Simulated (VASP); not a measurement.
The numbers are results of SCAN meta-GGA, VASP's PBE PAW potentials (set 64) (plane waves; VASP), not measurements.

The input files of a VASP run:

**KPOINTS**
```
Automatic mesh
0
Gamma
5 5 5
0 0 0
```

INCAR:
```
ALGO  =  Normal
EDIFF  =  1E-6
EDIFFG  =  -0.02
ENCUT  =  520
IBRION  =  2
ISIF  =  3
ISMEAR  =  0
LASPH  =  .TRUE.
LCHARG  =  .FALSE.
LMAXMIX  =  4
LMIXTAU  =  .TRUE.
LREAL  =  .FALSE.
LWAVE  =  .FALSE.
METAGGA  =  SCAN
NELM  =  100
NSW  =  60
PREC  =  Accurate
SIGMA  =  0.05
SYSTEM  =  KZnF3
```

### POSCAR
```
KZnF3
1
    4.0500000000     0.0000000000     0.0000000000
    0.0000000000     4.0500000000     0.0000000000
    0.0000000000     0.0000000000     4.0500000000
K Zn F
1 1 3
Direct
  0.0000000000   0.0000000000   0.0000000000
  0.5000000000   0.5000000000   0.5000000000
  0.5000000000   0.0000000000   0.5000000000
  0.0000000000   0.5000000000   0.5000000000
  0.5000000000   0.5000000000   0.0000000000
```

POTCAR, in this order: K_sv Zn F (PBE.64 set). Program: vasp_std.

What will the output report for the number of irreducible k-points (NKPTS), largest plane-wave count, number of space-group operations, FFT grid (NGX, NGY, NGZ)?

The number of irreducible k-points (NKPTS) is 10, the largest plane-wave count is 1795 and the number of space-group operations is 48. The FFT grid (NGX, NGY, NGZ) comes out as 30 × 30 × 30.

The compound is KZnF3 in the cubic perovskite structure. This run relaxes it. Symmetry was kept, so distortions that lower it aren't found. The start is a generated cell with a = 4.05 Å.
